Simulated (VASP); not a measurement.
Computed with PBE GGA, VASP's PBE PAW potentials (set 64) (plane waves; VASP).

VASP input:

**INCAR**
```
# general
SYSTEM   = ZrS2
PREC     = Accurate
ENCUT    = 400
LREAL    = F   # projection in real space or not
LASPH    = T   # aspherical one-centre terms

# electronic loop
EDIFF    = 1E-8
NELM     = 100   # most electronic steps
ALGO     = Normal   # blocked Davidson
LMAXMIX  = 4   # l cut-off of mixed one-centre charges

# smearing
ISMEAR   = 0   # Gaussian
SIGMA    = 0.01   # width (eV)

# functional
GGA      = PE   # PBE

# output
LWAVE    = F
LCHARG   = F

# other
LEPSILON = T
```

POSCAR:
```
ZrS2
1
    1.8431586760    -3.1924444960     0.0000000000
    1.8431586760     3.1924444960     0.0000000000
    0.0000000000     0.0000000000     6.3408382366
Zr S
1 2
Direct
 -0.0000000000   0.0000000000   0.0000000000
  0.3333330000   0.6666670000   0.2281542587
  0.6666670000   0.3333330000   0.7718457413
```

KPOINTS:
```
Automatic mesh
0
Gamma
7 7 4
0 0 0
```

POTCAR, in this order: Zr_sv S (PBE.64 set). Program: vasp_std.

Output of the run:

**OSZICAR**
```
...
RMM:  19    -0.266380594777E+01    0.13351E-08   -0.17544E-06  1037   0.135E-04
RMM:  20    -0.266380594927E+01   -0.15041E-08   -0.83569E-07   965   0.130E-04
RMM:  21    -0.266380594902E+01    0.25344E-09   -0.50407E-07   908   0.128E-04
RMM:  22    -0.266380594923E+01   -0.21402E-09   -0.24060E-07   889   0.127E-04
 Linear response to external field (no local field effect), progress :
  Direction:   3
       N       E                     dE             d eps       ncg     rms          rms(c)
RMM:   1    -0.113342382291E+01   -0.11334E+01   -0.54077E+00  1986   0.599E+00
RMM:   2    -0.124158581252E+01   -0.10816E+00   -0.73066E-02  1722   0.121E+00
RMM:   3    -0.124624717992E+01   -0.46614E-02   -0.18439E-02  1974   0.411E-01
RMM:   4    -0.124682468122E+01   -0.57750E-03   -0.26749E-03  2055   0.143E-01
RMM:   5    -0.124690272737E+01   -0.78046E-04   -0.46286E-04  2092   0.588E-02
RMM:   6    -0.124691803000E+01   -0.15303E-04   -0.96243E-05  2012   0.251E-02
RMM:   7    -0.124692108363E+01   -0.30536E-05   -0.29583E-05  1985   0.120E-02
RMM:   8    -0.124692187979E+01   -0.79616E-06   -0.39952E-05  1907   0.562E-03
RMM:   9    -0.124692202432E+01   -0.14453E-06   -0.23905E-05  1868   0.286E-03
RMM:  10    -0.124692208748E+01   -0.63163E-07   -0.75221E-06  1833   0.143E-03
RMM:  11    -0.124692209434E+01   -0.68536E-08   -0.73552E-06  1769   0.785E-04
RMM:  12    -0.124692210074E+01   -0.64055E-08   -0.24360E-06  1588   0.405E-04
RMM:  13    -0.124692209853E+01    0.22139E-08   -0.18014E-06  1410   0.260E-04
RMM:  14    -0.124692209775E+01    0.77682E-09   -0.77538E-07  1264   0.188E-04
RMM:  15    -0.124692209684E+01    0.90834E-09   -0.35557E-07  1194   0.156E-04
RMM:  16    -0.124692209683E+01    0.12114E-10    0.27654E-08  1103   0.141E-04
 Linear response to external field, progress :
  Direction:   1
       N       E                     dE             d eps       ncg     rms          rms(c)
RMM:   1    -0.201301536613E+01   -0.20130E+01   -0.12337E+01  4186   0.657E+00
RMM:   2    -0.224577670192E+01   -0.23276E+00   -0.19020E-01  3870   0.156E+00    0.230E+00
RMM:   3    -0.215234582167E+01    0.93431E-01   -0.30810E-01  4113   0.233E+00    0.116E+00
RMM:   4    -0.220116122913E+01   -0.48815E-01   -0.15911E-01  4147   0.182E+00    0.416E-01
RMM:   5    -0.224875866342E+01   -0.47597E-01   -0.25684E-02  4057   0.673E-01    0.795E-02
RMM:   6    -0.224837559247E+01    0.38307E-03   -0.83019E-03  4290   0.278E-01    0.431E-02
RMM:   7    -0.225197764704E+01   -0.36021E-02   -0.38958E-03  4300   0.145E-01    0.154E-02
RMM:   8    -0.225232053736E+01   -0.34289E-03   -0.15605E-03  4657   0.634E-02    0.901E-03
RMM:   9    -0.225274069759E+01   -0.42016E-03   -0.10084E-03  4503   0.310E-02    0.273E-03
RMM:  10    -0.225276654124E+01   -0.25844E-04   -0.47652E-04  4855   0.147E-02    0.205E-03
RMM:  11    -0.225280505411E+01   -0.38513E-04   -0.27421E-04  4655   0.736E-03    0.134E-03
RMM:  12    -0.225284226773E+01   -0.37214E-04   -0.12527E-04  4863   0.399E-03    0.465E-04
RMM:  13    -0.225283988774E+01    0.23800E-05   -0.78029E-05  4817   0.205E-03    0.197E-04
RMM:  14    -0.225284517462E+01   -0.52869E-05   -0.34367E-05  4925   0.111E-03    0.665E-05
RMM:  15    -0.225285010463E+01   -0.49300E-05   -0.20711E-05  4793   0.686E-04    0.576E-05
RMM:  16    -0.225284775359E+01    0.23510E-05   -0.83923E-06  4694   0.439E-04    0.760E-05
RMM:  17    -0.225285000478E+01   -0.22512E-05   -0.54516E-06  4128   0.303E-04    0.206E-05
RMM:  18    -0.225285066504E+01   -0.66025E-06   -0.21705E-06  3619   0.237E-04    0.121E-05
RMM:  19    -0.225285088397E+01   -0.21893E-06   -0.27937E-06  3351   0.210E-04    0.102E-05
RMM:  20    -0.225285136247E+01   -0.47850E-06   -0.26133E-06  3334   0.200E-04    0.283E-06
 Linear response to external field, progress :
  Direction:   2
       N       E                     dE             d eps       ncg     rms          rms(c)
RMM:   1    -0.201336924897E+01   -0.20134E+01   -0.12341E+01  4252   0.655E+00
RMM:   2    -0.224557181460E+01   -0.23220E+00   -0.18956E-01  3911   0.156E+00    0.230E+00
RMM:   3    -0.215238359569E+01    0.93188E-01   -0.30967E-01  4162   0.233E+00    0.116E+00
RMM:   4    -0.220102849156E+01   -0.48645E-01   -0.15879E-01  4187   0.181E+00    0.418E-01
RMM:   5    -0.224879991250E+01   -0.47771E-01   -0.18065E-02  4046   0.670E-01    0.814E-02
RMM:   6    -0.224830619660E+01    0.49372E-03   -0.66587E-03  4440   0.279E-01    0.452E-02
RMM:   7    -0.225183239591E+01   -0.35262E-02   -0.23594E-03  4394   0.142E-01    0.157E-02
RMM:   8    -0.225227150561E+01   -0.43911E-03   -0.20893E-03  4810   0.615E-02    0.997E-03
RMM:   9    -0.225274676286E+01   -0.47526E-03   -0.11793E-03  4550   0.296E-02    0.238E-03
RMM:  10    -0.225275581895E+01   -0.90561E-05   -0.63868E-04  4996   0.138E-02    0.215E-03
RMM:  11    -0.225280126873E+01   -0.45450E-04   -0.35716E-04  4809   0.668E-03    0.138E-03
RMM:  12    -0.225283720118E+01   -0.35932E-04   -0.17332E-04  4938   0.354E-03    0.554E-04
RMM:  13    -0.225283432942E+01    0.28718E-05   -0.11718E-04  4876   0.183E-03    0.316E-04
RMM:  14    -0.225284266415E+01   -0.83347E-05   -0.52927E-05  4958   0.103E-03    0.708E-05
RMM:  15    -0.225284571316E+01   -0.30490E-05   -0.37956E-05  4955   0.593E-04    0.134E-05
RMM:  16    -0.225284603926E+01   -0.32610E-06   -0.17661E-05  4418   0.359E-04    0.827E-06
 Linear response to external field, progress :
  Direction:   3
       N       E                     dE             d eps       ncg     rms          rms(c)
RMM:   1    -0.113342382291E+01   -0.11334E+01   -0.54077E+00  1986   0.599E+00
RMM:   2    -0.124158604048E+01   -0.10816E+00   -0.73069E-02  1722   0.121E+00    0.284E+00
RMM:   3    -0.714783321761E+00    0.52680E+00   -0.16192E+00  1740   0.402E+00    0.986E-01
RMM:   4    -0.685573332999E+00    0.29210E-01   -0.12233E-01  1722   0.121E+00    0.617E-01
RMM:   5    -0.700272931647E+00   -0.14700E-01   -0.25324E-02  1583   0.783E-01    0.185E-01
RMM:   6    -0.706680432662E+00   -0.64075E-02   -0.67822E-03  1901   0.259E-01    0.190E-01
RMM:   7    -0.709767581376E+00   -0.30871E-02   -0.16421E-03  1624   0.186E-01    0.517E-02
RMM:   8    -0.712946561877E+00   -0.31790E-02   -0.69766E-04  1755   0.955E-02    0.216E-02
RMM:   9    -0.713462366188E+00   -0.51580E-03    0.72820E-05  1890   0.570E-02    0.994E-03
RMM:  10    -0.713765805949E+00   -0.30344E-03   -0.13119E-03  2016   0.259E-02    0.398E-03
RMM:  11    -0.713802925174E+00   -0.37119E-04   -0.13595E-04  1960   0.150E-02    0.321E-03
RMM:  12    -0.713762241591E+00    0.40684E-04    0.49466E-05  2001   0.929E-03    0.141E-03
RMM:  13    -0.713795051847E+00   -0.32810E-04   -0.16534E-04  2129   0.424E-03    0.114E-03
RMM:  14    -0.713772880067E+00    0.22172E-04   -0.19134E-05  2127   0.217E-03    0.709E-04
RMM:  15    -0.713782138823E+00   -0.92588E-05   -0.12237E-04  2027   0.156E-03    0.560E-04
RMM:  16    -0.713776676465E+00    0.54624E-05   -0.25226E-05  2017   0.790E-04    0.174E-04
RMM:  17    -0.713776112475E+00    0.56399E-06   -0.50096E-05  1996   0.457E-04    0.866E-05
RMM:  18    -0.713775496597E+00    0.61588E-06   -0.14062E-05  1951   0.341E-04    0.123E-04
RMM:  19    -0.713775886644E+00   -0.39005E-06   -0.17522E-05  1428   0.205E-04    0.567E-05
RMM:  20    -0.713776280512E+00   -0.39387E-06   -0.14193E-05  1376   0.173E-04    0.179E-05
RMM:  21    -0.713775573018E+00    0.70749E-06   -0.50167E-06  1111   0.142E-04    0.180E-05
RMM:  22    -0.713775566620E+00    0.63973E-08   -0.44344E-06   978   0.130E-04    0.404E-06
```

### OUTCAR
```
------------------------ aborting loop because EDIFF is reached ----------------------------------------

 HEAD OF MICROSCOPIC STATIC DIELECTRIC TENSOR (INDEPENDENT PARTICLE, excluding Hartree and local field effects)
 ------------------------------------------------------
          11.961930    -0.000000    -0.000000
           0.000000    11.961931    -0.000000
          -0.000000    -0.000000     7.047450
 ------------------------------------------------------

 MACROSCOPIC STATIC DIELECTRIC TENSOR (including local field effects in DFT)
 ------------------------------------------------------
          11.301497     0.000000     0.000000
           0.000000    11.301498     0.000000
           0.000000     0.000000     4.144994
 ------------------------------------------------------

 PIEZOELECTRIC TENSOR (including local field effects)  for field in x, y, z        (e  Angst)
          XX          YY          ZZ          XY          YZ          ZX
  --------------------------------------------------------------------------------
  x     0.00000     0.00000     0.00000     0.00000     0.00000     0.00000
  y     0.00000     0.00000     0.00000     0.00000     0.00000     0.00000
  z     0.00000     0.00000     0.00000     0.00000     0.00000     0.00000

 PIEZOELECTRIC TENSOR (including local field effects)  for field in x, y, z        (C/m^2)
          XX          YY          ZZ          XY          YZ          ZX
  --------------------------------------------------------------------------------
  x     0.00000     0.00000     0.00000     0.00000     0.00000     0.00000
  y     0.00000     0.00000     0.00000     0.00000     0.00000     0.00000
  z     0.00000     0.00000     0.00000     0.00000     0.00000     0.00000

 BORN EFFECTIVE CHARGES (including local field effects) (in |e|, cummulative output)
 ---------------------------------------------------------------------------------
 ion    1
    1     7.35769     0.00000     0.00000
    2     0.00000     7.35769    -0.00000
    3     0.00000     0.00000     1.58397
 ion    2
    1    -3.67884     0.00000     0.00000
    2     0.00000    -3.67884     0.00000
    3     0.00000     0.00000    -0.79198
 ion    3
    1    -3.67884     0.00000     0.00000
    2     0.00000    -3.67884     0.00000
    3     0.00000     0.00000    -0.79198
```
(Selected blocks of OUTCAR.)

The dielectric response may not be converged in the k-mesh; for small gaps it tends to come out too large. Tensors are in the Cartesian frame of the cell as typed. Without a dispersion term in the relaxation, distances and binding between the weakly bound layers, chains or molecules are unreliable, and so is what depends on them.

The compound is ZrS2 in the 1T layered structure. It was relaxed first, which changed the volume by +11 %.
